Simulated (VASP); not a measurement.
All values below come from HSE06 screened hybrid, VASP's PBE PAW potentials (set 64) (plane waves; VASP 6.6.1).

VASP ran on this input.

### POSCAR
```
In31P32Si
1
   11.9995217336     0.0000000000     0.0000000000
    0.0000000000    11.9995217336     0.0000000000
    0.0000000000     0.0000000000    11.9995217336
In P Si
31 32 1
Direct
  0.4999850554   0.0003545240   0.0004314126
  0.7500583888   0.2499537621   0.0012657542
  0.7500874894   0.0011481338   0.2499541549
  0.0000006068   0.0001153014   0.0000809101
  0.2499775688   0.2499809716   0.9988959371
  0.5000012714   0.4999420064   0.0005623435
  0.7501413911   0.7500947636   0.9988417545
  0.2499498444   0.9988696228   0.2499361517
  0.4980854292   0.2533589800   0.2535691420
  0.7467438211   0.5023006882   0.2536325888
  0.5000144776   0.9998566598   0.4999334639
  0.7466696494   0.2533495246   0.5022342030
  0.7500598630   0.9988524282   0.7501958730
  0.9998058830   0.4999156934   0.0005179766
  0.2499240066   0.7500993467   0.0012632611
  0.9989083612   0.2499782811   0.2499616469
  0.2533141196   0.4981116159   0.2534062614
  0.5022452738   0.7467952881   0.2534123753
  0.9996255299   0.0000795414   0.4998456385
  0.2532702095   0.2532983222   0.4981828270
  0.7467774329   0.7466734486   0.4982429213
  0.2498590698   0.0012183545   0.7501088114
  0.5020740412   0.2533912028   0.7468502501
  0.7468060945   0.4978919304   0.7468303034
  0.0012000365   0.7501502535   0.2499575474
  0.0001450656   0.4999529221   0.4999252618
  0.2533765201   0.7469288100   0.5020618964
  0.0012449184   0.2498847773   0.7501472543
  0.2529603370   0.5022227972   0.7470053651
  0.4979718200   0.7467545731   0.7469786694
  0.9987571030   0.7501320150   0.7501067091
  0.6235733767   0.1276171890   0.1276834369
  0.8723224955   0.3765345925   0.1277338394
  0.8724226826   0.1275505214   0.3765821130
  0.1253251369   0.1253527011   0.1253570136
  0.3750670741   0.3750354036   0.1249008270
  0.6249438254   0.6249804867   0.1246512880
  0.8746952437   0.8747022251   0.1253504610
  0.3751689862   0.1246352001   0.3753909417
  0.6117279083   0.3884460706   0.3884724820
  0.8755694703   0.6251070189   0.3754100008
  0.6246893863   0.1245604434   0.6248910576
  0.8756864108   0.3750469070   0.6249371206
  0.8746311121   0.1254264912   0.8748553377
  0.1275075945   0.6235583912   0.1275790462
  0.3766322970   0.8725842741   0.1275477407
  0.1246977794   0.3751168967   0.3751934480
  0.3883210162   0.6118805809   0.3883582275
  0.6251498340   0.8753968739   0.3754090879
  0.1272715637   0.1273221226   0.6234401043
  0.3881184965   0.3884285445   0.6120581803
  0.6117755462   0.6117656031   0.6119508062
  0.8725025169   0.8726568188   0.6235213308
  0.3765521737   0.1274013701   0.8726227913
  0.6248492085   0.3751281715   0.8757599606
  0.8727006784   0.6233990134   0.8727162404
  0.1273315735   0.8727796746   0.3766072820
  0.1244390964   0.6251788974   0.6247408595
  0.3752387754   0.8755622672   0.6251248585
  0.1271678497   0.3765481246   0.8728855843
  0.3751728302   0.6248665014   0.8757992899
  0.6233871665   0.8727709166   0.8728851959
  0.1252520166   0.8746423728   0.8748740336
  0.4999201989   0.5001217938   0.5002763471
```

INCAR:
```
! general
SYSTEM    =  In31P32Si
PREC      =  Normal
ENCUT     =  400   ! plane-wave cut-off (eV)
LREAL     =  Auto   ! projection in real space or not
LASPH     =  T
ISYM      =  0
NELECT    =  258.0

! electronic loop
EDIFF     =  1E-5
NELM      =  50
NELMIN    =  4
ALGO      =  Normal
LMAXMIX   =  4   ! l cut-off of mixed one-centre charges

! smearing
ISMEAR    =  0
SIGMA     =  0.05

! functional
GGA       =  PE   ! PBE
LHFCALC   =  T
AEXX      =  0.25
HFSCREEN  =  0.2
PRECFOCK  =  Fast

! ions
ISIF      =  0

! output
LWAVE     =  F
LCHARG    =  F
```

### KPOINTS
```
Automatic
0
gamma
 1 1 1
```

POTCAR, in this order: In P Si (PBE.64 set). Program: vasp_gam. Read from the step before: WAVECAR.

What VASP printed:

### OUTCAR
```
 ion  position               nearest neighbor table
   1  0.500  0.000  0.000-  32 2.62  46 2.62  54 2.62  62 2.62
   2  0.750  0.250  0.001-  32 2.60  33 2.60  44 2.60  55 2.60
   3  0.750  0.001  0.250-  32 2.60  34 2.60  38 2.60  49 2.61
   4  0.000  0.000  0.000-  35 2.60  44 2.60  63 2.60  38 2.60
   5  0.250  0.250  0.999-  60 2.60  54 2.60  35 2.60  36 2.61
   6  0.500  0.500  0.001-  37 2.59  36 2.59  55 2.59  61 2.59
   7  0.750  0.750  0.999-  56 2.60  62 2.60  38 2.60  37 2.61
   8  0.250  0.999  0.250-  46 2.60  57 2.60  35 2.60  39 2.61
   9  0.498  0.253  0.254-  36 2.59  39 2.59  32 2.61  40 2.67
  10  0.747  0.502  0.254-  41 2.59  37 2.59  33 2.61  40 2.67
  11  0.500  1.000  0.500-  49 2.59  39 2.59  59 2.59  42 2.59
  12  0.747  0.253  0.502-  42 2.59  43 2.59  34 2.61  40 2.67
  13  0.750  0.999  0.750-  53 2.60  62 2.60  44 2.60  42 2.61
  14  1.000  0.500  0.001-  33 2.62  60 2.62  56 2.62  45 2.62
  15  0.250  0.750  0.001-  45 2.60  46 2.60  63 2.60  61 2.60
  16  0.999  0.250  0.250-  33 2.60  34 2.60  35 2.60  47 2.61
  17  0.253  0.498  0.253-  36 2.59  47 2.59  45 2.61  48 2.67
  18  0.502  0.747  0.253-  37 2.59  49 2.59  46 2.61  48 2.67
  19  1.000  0.000  0.500-  34 2.62  53 2.62  57 2.62  50 2.62
  20  0.253  0.253  0.498-  39 2.59  47 2.59  50 2.61  51 2.67
  21  0.747  0.747  0.498-  49 2.59  41 2.59  53 2.61  52 2.67
  22  0.250  0.001  0.750-  50 2.60  54 2.60  63 2.60  59 2.61
  23  0.502  0.253  0.747-  42 2.59  55 2.59  54 2.61  51 2.67
  24  0.747  0.498  0.747-  43 2.59  55 2.59  56 2.61  52 2.67
  25  0.001  0.750  0.250-  45 2.60  57 2.60  38 2.60  41 2.61
  26  0.000  0.500  0.500-  47 2.59  41 2.59  58 2.59  43 2.59
  27  0.253  0.747  0.502-  58 2.59  59 2.59  57 2.61  48 2.67
  28  0.001  0.250  0.750-  50 2.60  60 2.60  44 2.60  43 2.60
  29  0.253  0.502  0.747-  61 2.59  58 2.59  60 2.61  51 2.67
  30  0.498  0.747  0.747-  59 2.59  61 2.59  62 2.61  52 2.67
  31  0.999  0.750  0.750-  53 2.60  56 2.60  63 2.60  58 2.60
  32  0.624  0.128  0.128-   2 2.60   3 2.60   9 2.61   1 2.62
  33  0.872  0.377  0.128-   2 2.60  16 2.60  10 2.61  14 2.62
  34  0.872  0.128  0.377-   3 2.60  16 2.60  12 2.61  19 2.62
  35  0.125  0.125  0.125-  16 2.60   8 2.60   5 2.60   4 2.60
  36  0.375  0.375  0.125-  17 2.59   9 2.59   6 2.59   5 2.61
  37  0.625  0.625  0.125-  18 2.59  10 2.59   6 2.59   7 2.61
  38  0.875  0.875  0.125-   3 2.60  25 2.60   7 2.60   4 2.60
  39  0.375  0.125  0.375-  20 2.59   9 2.59  11 2.59   8 2.61
...
```

OSZICAR:
```
       N       E                     dE             d eps       ncg     rms          rms(c)
DAV:   1    -0.314153611517E+03   -0.31415E+03   -0.14668E+01   324   0.707E+00    0.122E+01
DAV:   2    -0.314297467084E+03   -0.14386E+00   -0.67572E-01   382   0.133E+00    0.841E+00
DAV:   3    -0.314263551350E+03    0.33916E-01   -0.26436E-02   374   0.291E-01    0.492E+00
DAV:   4    -0.314247742473E+03    0.15809E-01   -0.98508E-03   366   0.153E-01    0.273E+00
DAV:   5    -0.314242201644E+03    0.55408E-02   -0.35217E-03   366   0.851E-02    0.146E+00
DAV:   6    -0.314240161377E+03    0.20403E-02   -0.84991E-04   366   0.454E-02    0.778E-01
DAV:   7    -0.314239408570E+03    0.75281E-03   -0.27884E-04   360   0.278E-02    0.409E-01
DAV:   8    -0.314239143944E+03    0.26463E-03   -0.10227E-04   360   0.176E-02    0.210E-01
DAV:   9    -0.314239055907E+03    0.88037E-04   -0.35858E-05   256   0.109E-02    0.108E-01
DAV:  10    -0.314239028955E+03    0.26951E-04   -0.16893E-05   224   0.806E-03    0.524E-02
DAV:  11    -0.314239022235E+03    0.67209E-05   -0.73331E-06   224   0.508E-03
   1 F= -.31423902E+03 E0= -.31423902E+03  d E =-.100897E-13
```

**OUTCAR**
```
------------------------ aborting loop because EDIFF is reached ----------------------------------------
  volume of cell :     1727.79
      direct lattice vectors                 reciprocal lattice vectors
    11.999521734  0.000000000  0.000000000     0.083336655  0.000000000  0.000000000
     0.000000000 11.999521734  0.000000000     0.000000000  0.083336655  0.000000000
     0.000000000  0.000000000 11.999521734     0.000000000  0.000000000  0.083336655
  FREE ENERGIE OF THE ION-ELECTRON SYSTEM (eV)
  ---------------------------------------------------
  free  energy   TOTEN  =      -314.2390222346 eV

  energy  without entropy=     -314.2390222346  energy(sigma->0) =     -314.23902223

  exchange ACFDT corr.  =         0.00000000  see jH, gK, PRB 81, 115126
```
(Selected blocks of OUTCAR.)

The cell is charged, with a uniform compensating background. The supercell is sampled at Γ alone, which is coarse: total energies, pressure and levels can be off, energies of defects by several tenths of an eV.

The cell is a supercell with a defect, built from InP (zinc blende): Si_In, charge -1. The cell's shape comes from a PBE relaxation. The run is not spin-polarised, so no state with unpaired spins was tried.
